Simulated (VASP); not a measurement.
OSZICAR of a VASP run on Cu:

**OSZICAR**
```
       N       E                     dE             d eps       ncg     rms          rms(c)
DAV:   1    -0.286874862605E+02   -0.28687E+02   -0.38479E-03  4000   0.197E+00    0.846E-02
DAV:   2    -0.286888602988E+02   -0.13740E-02   -0.27999E-02  2796   0.587E+00    0.218E-01
DAV:   3    -0.286869322031E+02    0.19281E-02   -0.10462E-02  2724   0.368E+00    0.116E-02
DAV:   4    -0.286869395445E+02   -0.73415E-05   -0.14490E-04  3316   0.229E-01    0.505E-03
DAV:   5    -0.286869415820E+02   -0.20375E-05   -0.21629E-05  2584   0.795E-02    0.335E-03
DAV:   6    -0.286869420637E+02   -0.48165E-06   -0.51379E-06  2104   0.380E-02
   1 F= -.28686942E+02 E0= -.28687248E+02  d E =0.917256E-03
```

Which electronic solver shows in the log?

It is blocked Davidson (ALGO = Normal, or the opening steps of other solvers). The INCAR had ALGO = Normal.

Can the final energy be trusted as converged?

Self-consistency was reached. It stopped with EDIFF = 1E-6, NELM = 100 (PBE GGA, plane waves, VASP's PBE PAW potentials (set 64)).

The cell is a thin slab with vacuum, built from Cu (fcc): (100) face.
